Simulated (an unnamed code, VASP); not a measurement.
# Cross-check of W8O (O/W(110)) between VASP and the unnamed code, part 2 of 3

Aim: how closely do two programs agree when they are given the same cell, functional and k mesh? Of the first pair: The structure shown is the start of the unnamed-code relaxation below; VASP solves that cell, so the two are compared at the walk's first step.

VASP 6.6.1 and the unnamed code.

So far: Starting point; the unnamed code: relaxation, PBE.

### Step 3. VASP: single point, PBE, start cell, pair 1

Level of this step: PBE, no spin polarisation; plane waves and PAW (W, O) (VASP).

The same cell, functional, mesh and smearing now go to VASP, with its own data sets.

Lines of VASP's logs that name or quote its potential files are left out.

File INCAR:

```
SYSTEM = W8O
PREC = Accurate
ENCUT = 520
EDIFF = 1E-06
NELM = 120
ISMEAR = -1
SIGMA = 0.1
LREAL = .FALSE.
ALGO = Normal
GGA = PE
NBANDS = 72
LASPH = .TRUE.
LORBIT = 11
LWAVE = .FALSE.
LCHARG = .FALSE.
ISIF = 2
LDIPOL = .TRUE.
IDIPOL = 3
DIPOL = 0.5 0.5 0.488
LVHAR = .TRUE.
GGA_COMPAT = .FALSE.
NELMDL = -8
KPAR = 4
```

File POSCAR:

```
W8O
1.0
    4.4689148570     -3.1600000000      0.0000000000
    4.4689148570      3.1600000000      0.0000000000
    0.0000000000      0.0000000000     26.4895793065
W O
16 2
Direct
    0.9999999760      0.9999999760      0.3397562451
    0.2499999840      0.2499999840      0.4241085474
    0.9999999760      0.9999999760      0.5098908081
    0.2499999840      0.2499999840      0.5926467090
    0.9999999840      0.4999999840      0.3397562451
    0.2499999920      0.7499999920      0.4241085474
    0.9999999840      0.4999999840      0.5098908081
    0.2499999920      0.7499999920      0.5926467090
    0.4999999760      0.9999999760      0.3397562451
    0.7499999840      0.2499999840      0.4241085474
    0.4999999760      0.9999999760      0.5098908081
    0.7499999840      0.2499999840      0.5926467090
    0.4999999840      0.4999999840      0.3397562451
    0.7499999920      0.7499999920      0.4241085474
    0.4999999840      0.4999999840      0.5098908081
    0.7499999920      0.7499999920      0.5926467090
    0.4199999783      0.4199999783      0.6602437433
    0.9199999783      0.4199999783      0.6602437433
```

File KPOINTS:

```
Automatic mesh
0
Gamma
6 6 1
0 0 0
```

Potentials, in the order of the species: W and O (PBE family, release 64).

Command:

```sh
> mpirun -np 4 vasp_std
```

Numbers of over 12 decimals in the logs are rounded to 6 here.

What it wrote:

```text
[banner, memory and clock lines left out]
running    4 mpi-ranks, on    1 nodes
 distrk:  each k-point on    1 cores,    4 groups
 distr:  one band on    1 cores,    1 groups

 POSCAR found type information on POSCAR W O
 POSCAR found :  2 types and      18 ions
|                                                                             |
|               ----> ADVICE to this user running VASP <----                  |
|                                                                             |
|     You have a (more or less) 'large supercell' and for larger cells it     |
|     might be more efficient to use real-space projection operators.         |
|     Therefore, try LREAL= Auto in the INCAR file.                           |
|     Mind: For very accurate calculation, you might also keep the            |
|     reciprocal projection scheme (i.e. LREAL=.FALSE.).                      |
|                                                                             |

 LDA part: xc-table for (Slater+PW92), standard interpolation
 POSCAR, INCAR and KPOINTS ok, starting setup
 FFT: planning ... GRIDC
 FFT: planning ... GRID_SOFT
 FFT: planning ... GRID
 WAVECAR not read
 entering main loop
       N       E                     dE             d eps       ncg     rms          rms(c)
DAV:   1     0.634570161191E+03    0.63457E+03   -0.40842E+04  2880   0.120E+03
DAV:   2    -0.130620949675E+03   -0.76519E+03   -0.72668E+03  4192   0.272E+02
DAV:   3    -0.220882727822E+03   -0.90262E+02   -0.87105E+02  3424   0.894E+01
DAV:   4    -0.227018928924E+03   -0.61362E+01   -0.60120E+01  4704   0.205E+01
DAV:   5    -0.227173445605E+03   -0.15452E+00   -0.15339E+00  4224   0.358E+00
DAV:   6    -0.227181433744E+03   -0.79881E-02   -0.79560E-02  4968   0.626E-01
DAV:   7    -0.227181682009E+03   -0.24827E-03   -0.24758E-03  4288   0.115E-01
DAV:   8    -0.227181701283E+03   -0.19274E-04   -0.19230E-04  4912   0.221E-02    0.760E+01
DAV:   9    -0.240557101212E+03   -0.13375E+02   -0.12986E+02  5320   0.425E+01    0.527E+01
DAV:  10    -0.704921631228E+03   -0.46436E+03   -0.50071E+03  5568   0.152E+02    0.718E+01
DAV:  11    -0.218016597454E+03    0.48691E+03   -0.25529E+03  4768   0.117E+02    0.402E+01
DAV:  12    -0.219543356197E+03   -0.15268E+01   -0.74620E+02  4888   0.691E+01    0.271E+01
DAV:  13    -0.218751956194E+03    0.79140E+00   -0.12345E+02  4512   0.361E+01    0.192E+01
DAV:  14    -0.215810874685E+03    0.29411E+01   -0.21066E+01  4488   0.141E+01    0.147E+01
[...]
DAV:  38    -0.210798176799E+03   -0.59628E-04   -0.96792E-06  3752   0.995E-03    0.501E-03
DAV:  39    -0.210798201512E+03   -0.24713E-04   -0.41712E-06  3064   0.534E-03    0.626E-03
DAV:  40    -0.210798226264E+03   -0.24752E-04   -0.20482E-06  2736   0.322E-03    0.533E-03
DAV:  41    -0.210798231056E+03   -0.47919E-05   -0.51271E-07  2016   0.205E-03    0.353E-03
DAV:  42    -0.210798236312E+03   -0.52557E-05   -0.51665E-07  2040   0.206E-03    0.260E-03
DAV:  43    -0.210798238273E+03   -0.19616E-05   -0.21037E-07  1920   0.198E-03    0.126E-03
DAV:  44    -0.210798240188E+03   -0.19151E-05   -0.19642E-07  1928   0.129E-03    0.128E-03
DAV:  45    -0.210798240392E+03   -0.20377E-06   -0.44799E-08  1920   0.703E-04
   1 F= -.21079824E+03 E0= -.21061334E+03  d E =-.369797E+00
```

OUTCAR, selected parts (step 3):

```text
ion  position               nearest neighbor table
   1  1.000  1.000  0.340-  10 2.74   6 2.74   5 2.74   9 2.74   9 2.74   5 2.74  14 3.16   2 3.16
                            13 3.16  13 3.16
   2  0.250  0.250  0.424-   5 2.74   9 2.74   6 2.74  10 2.74  10 2.74   6 2.74   7 2.77  11 2.77
                            13 3.16   1 3.16  14 3.16  14 3.16  15 3.19   3 3.19
   3  1.000  1.000  0.510-  12 2.70   8 2.70   7 2.74  11 2.74  11 2.74   7 2.74  10 2.77   6 2.77
                            16 3.13   4 3.13  15 3.16  15 3.16  14 3.19   2 3.19
   4  0.250  0.250  0.593-  17 2.35  18 2.49   7 2.70  11 2.70   8 2.74  12 2.74  12 2.74   8 2.74
                            15 3.13   3 3.13  16 3.16  16 3.16
   5  1.000  0.500  0.340-   2 2.74  14 2.74   1 2.74  13 2.74  13 2.74   1 2.74  10 3.16   6 3.16
                             9 3.16   9 3.16
   6  0.250  0.750  0.424-  13 2.74   1 2.74   2 2.74  14 2.74  14 2.74   2 2.74  15 2.77   3 2.77
                             9 3.16   5 3.16  10 3.16  10 3.16  11 3.19   7 3.19
   7  1.000  0.500  0.510-   4 2.70  16 2.70   3 2.74  15 2.74  15 2.74   3 2.74   2 2.77  14 2.77
                            12 3.13   8 3.13  11 3.16  11 3.16  10 3.19   6 3.19
   8  0.250  0.750  0.593-  17 2.49  15 2.70   3 2.70   4 2.74  16 2.74  16 2.74   4 2.74  11 3.13
                             7 3.13  12 3.16  12 3.16
   9  0.500  1.000  0.340-   2 2.74  14 2.74  13 2.74   1 2.74   1 2.74  13 2.74   6 3.16  10 3.16
                             5 3.16   5 3.16
  10  0.750  0.250  0.424-  13 2.74   1 2.74  14 2.74   2 2.74   2 2.74  14 2.74  15 2.77   3 2.77
                             5 3.16   9 3.16   6 3.16   6 3.16   7 3.19  11 3.19
  11  0.500  1.000  0.510-   4 2.70  16 2.70  15 2.74   3 2.74   3 2.74  15 2.74   2 2.77  14 2.77
                             8 3.13  12 3.13   7 3.16   7 3.16   6 3.19  10 3.19
  12  0.750  0.250  0.593-  18 2.35  17 2.49  15 2.70   3 2.70  16 2.74   4 2.74   4 2.74  16 2.74
                             7 3.13  11 3.13   8 3.16   8 3.16
  13  0.500  0.500  0.340-  10 2.74   6 2.74   9 2.74   5 2.74   5 2.74   9 2.74   2 3.16  14 3.16
                             1 3.16   1 3.16
  14  0.750  0.750  0.424-   5 2.74   9 2.74  10 2.74   6 2.74   6 2.74  10 2.74   7 2.77  11 2.77
                             1 3.16  13 3.16   2 3.16   2 3.16   3 3.19  15 3.19
  15  0.500  0.500  0.510-  12 2.70   8 2.70  11 2.74   7 2.74   7 2.74  11 2.74  10 2.77   6 2.77
                             4 3.13  16 3.13   3 3.16   3 3.16   2 3.19  14 3.19
  16  0.750  0.750  0.593-  18 2.49   7 2.70  11 2.70  12 2.74   8 2.74   8 2.74  12 2.74   3 3.13
                            15 3.13   4 3.16   4 3.16
  17  0.420  0.420  0.660-   4 2.35  12 2.49   8 2.49
  18  0.920  0.420  0.660-  12 2.35   4 2.49  16 2.49

  LATTYP: Found a base centered orthorhombic cell.
 ALAT       =     6.3200000000
 B/A-ratio  =     1.4142135623
 C/A-ratio  =     4.1913891308

 Subroutine GETGRP returns: Found  1 space group operations
 (whereof  1 operations were pure point group operations)

The static configuration has the point symmetry C_1 .

 Found     20 irreducible k-points:

   k-points           NKPTS =     20   k-points in BZ     NKDIM =     20   number of bands    NBANDS=     72

   dimension x,y,z NGX =    42 NGY =   42 NGZ =  200
   dimension x,y,z NGXF=    84 NGYF=   84 NGZF=  400

   ENCUT  =  520.0 eV  38.22 Ry    6.18 a.u.  10.18 10.18 49.25*2*pi/ulx,y,z

   NELECT =     108.0000    total number of electrons

 k-points in reciprocal lattice and weights: Automatic mesh
   0.00000000  0.00000000  0.00000000       0.028
   0.16666667 -0.00000000  0.00000000       0.056
   0.00000000 -0.16666667  0.00000000       0.056
   0.33333333 -0.00000000  0.00000000       0.056
   0.00000000 -0.33333333  0.00000000       0.056
   0.50000000 -0.00000000  0.00000000       0.028
  -0.00000000  0.50000000  0.00000000       0.028
   0.16666667  0.16666667  0.00000000       0.056
   0.33333333  0.16666667  0.00000000       0.056
[...]
-0.33333333  0.33333333  0.00000000       0.056
   0.50000000  0.50000000  0.00000000       0.028

 dipolmoment           0.000000      0.000000      0.335826 electrons x Angstroem

 average (electrostatic) potential at core
       1 -46.7495       2 -46.8542       3 -46.7532       4 -47.1215       5 -46.7411
       6 -46.8503       7 -46.8155       8 -47.0119       9 -46.7495      10 -46.8542
      11 -46.7532      12 -47.1215      13 -46.7411      14 -46.8503      15 -46.8155
      16 -47.0119      17 -76.0922      18 -76.0922

 E-fermi :  -1.0701

 k-point     1 :       0.0000    0.0000    0.0000
  band No.  band energies     occupation
    ...
     46      -2.0756      1.99991
     47      -1.9718      1.99976
     48      -1.8246      1.99894
     49      -1.5648      1.98589
     50      -1.0566      0.93279
     51      -0.5309      0.00906
     52      -0.3538      0.00155
     53      -0.3230      0.00114
     54      -0.3007      0.00091
     55      -0.2256      0.00043
    ...

 k-point     2 :       0.1667   -0.0000    0.0000
  band No.  band energies     occupation
    ...
     46      -2.2090      1.99998
     47      -2.2046      1.99998
     48      -1.8561      1.99923
     49      -1.6154      1.99147
     50      -1.2189      1.63145
     51      -0.9541      0.47726
     52      -0.9382      0.42209
     53      -0.8373      0.17770
     54      -0.7063      0.05126
     55      -0.4778      0.00534
    ...

 k-point     3 :       0.0000   -0.1667    0.0000
  band No.  band energies     occupation
    ...
     47      -2.1181      1.99994
     48      -1.7758      1.99828
     49      -1.6167      1.99158
     50      -1.2275      1.65676
     51      -0.9704      0.53914
     52      -0.8909      0.28573
     53      -0.8592      0.21651
     54      -0.7109      0.05358
     55      -0.5739      0.01390
     56      -0.0196      0.00005
    ...

  Total      -11.7022552    -21.0347792    -26.1659343     -1.7743119      0.2900353      0.0289420
  in kB      -25.0602804    -45.0458016    -56.0341269     -3.7996739      0.6211081      0.0619789
  external PRESSURE =     -42.0467363 kB  Pullay stress =       0.0000000 kB

  energy-cutoff  :      520.00
  volume of cell :      748.16
      direct lattice vectors                 reciprocal lattice vectors
     4.468914857 -3.160000000  0.000000000     0.111883984 -0.158227848  0.000000000
     4.468914857  3.160000000  0.000000000     0.111883984  0.158227848  0.000000000
     0.000000000  0.000000000 26.489579307     0.000000000  0.000000000  0.037750694

 POSITION                                       TOTAL-FORCE (eV/Angst)
 -----------------------------------------------------------------------------------
      8.93783      0.00000      9.00000         0.013348     -0.004706      0.551084
      2.23446      0.00000     11.23446         0.033182     -0.055151     -0.360871
      8.93783      0.00000     13.50679         0.030437     -0.006860     -0.385945
      2.23446      0.00000     15.69896         0.304642      0.474352      4.078517
      6.70337     -1.58000      9.00000        -0.033577      0.018627      0.479140
      4.46891      1.58000     11.23446        -0.086742      0.028259     -0.419400
      6.70337     -1.58000     13.50679        -0.174823      0.086330      0.182863
      4.46891      1.58000     15.69896         0.290714     -0.704047      1.470246
      6.70337      1.58000      9.00000         0.013348     -0.004706      0.551084
      4.46891     -1.58000     11.23446         0.033182     -0.055151     -0.360871
      6.70337      1.58000     13.50679         0.030437     -0.006860     -0.385945
      4.46891     -1.58000     15.69896         0.304642      0.474352      4.078517
      4.46891      0.00000      9.00000        -0.033577      0.018627      0.479140
      6.70337      0.00000     11.23446        -0.086742      0.028259     -0.419400
      4.46891      0.00000     13.50679        -0.174823      0.086330      0.182863
      6.70337      0.00000     15.69896         0.290714     -0.704047      1.470246
      3.75389      0.00000     17.48958        -0.377182      0.163196     -5.595634
      5.98835     -1.58000     17.48958        -0.377182      0.163196     -5.595634
 -----------------------------------------------------------------------------------
    total drift:                                0.001757     -0.000062      0.000076

  FREE ENERGIE OF THE ION-ELECTRON SYSTEM (eV)
  ---------------------------------------------------
  free  energy   TOTEN  =      -210.7982403923 eV

  energy  without entropy=     -210.4284428958  energy(sigma->0) =     -210.61334164

 vacuum level on the upper side and lower side of the slab         6.011         3.859

 total charge
# of ion       s       p       d       tot
------------------------------------------
    1        0.676   0.534   4.034   5.244
    2        0.674   0.698   4.161   5.534
    3        0.680   0.713   4.192   5.585
    4        0.636   0.598   4.021   5.255
    5        0.676   0.533   4.036   5.246
    6        0.674   0.698   4.161   5.534
    7        0.677   0.710   4.190   5.578
    8        0.653   0.547   4.044   5.243
    9        0.676   0.534   4.034   5.244
   10        0.674   0.698   4.161   5.534
   11        0.680   0.713   4.192   5.585
   12        0.636   0.598   4.021   5.255
   13        0.676   0.533   4.036   5.246
   14        0.674   0.698   4.161   5.534
   15        0.677   0.710   4.190   5.578
   16        0.653   0.547   4.044   5.243
   17        1.602   3.145   0.000   4.746
   18        1.602   3.145   0.000   4.746
--------------------------------------------------
tot         13.896  16.354  65.677  95.927

[... 3 further parts left out ...]
```

### Step 4. Differences

Known differences besides the potentials themselves: the data sets hold 236 valence electrons in the unnamed code (on its default PAW (the set named soft_2) files) and 108 in VASP; the cutoff is 420 eV in the unnamed code and 520 eV in VASP. Total energies have different zeros and are not compared.

Forces on 7 of the 18 atoms, those with the largest forces and the largest differences (eV/Å; atoms numbered as in POSCAR):

| atom | unnamed code x, y, z | VASP x, y, z |
| --- | --- | --- |
| W1 | 0.013, -0.005, 0.374 | 0.013, -0.005, 0.551 |
| W4 | 0.318, 0.475, 4.282 | 0.305, 0.474, 4.079 |
| W8 | 0.283, -0.701, 1.667 | 0.291, -0.704, 1.470 |
| W12 | 0.318, 0.475, 4.282 | 0.305, 0.474, 4.079 |
| W16 | 0.283, -0.701, 1.667 | 0.291, -0.704, 1.470 |
| O17 | -0.380, 0.161, -5.586 | -0.377, 0.163, -5.596 |
| O18 | -0.380, 0.161, -5.586 | -0.377, 0.163, -5.596 |

The forces differ by 77 meV/Å r.m.s., which is 5.5 % of the r.m.s. force of 1.391 eV/Å (both taken over all components). Where the cell holds vacuum, a pressure given here is an average over it and none of the material.

### Step 5. The unnamed code: relaxation, PBE

This run makes the geometry at which the two programs are then compared.

The structure compared here is the end of the unnamed-code relaxation.

This is the run of step 2 again, met here at its other cell.

[end of part 2 of 3]

[Lines on the potential files, build, host, timing and source positions are cut from VASP's logs without a mark.]

[Logs are printed without paths, hosts, clocks, repeated set-up lines and the standing remarks that a program may print on its own settings, such as how far it seeks lower states.]

[Hosts, paths, dates, database ids (printed as entryN), source tags and the programs' standing remarks are cut or masked in the printed files.]

[VASP runs that did not converge can be left out without a line of their own.]
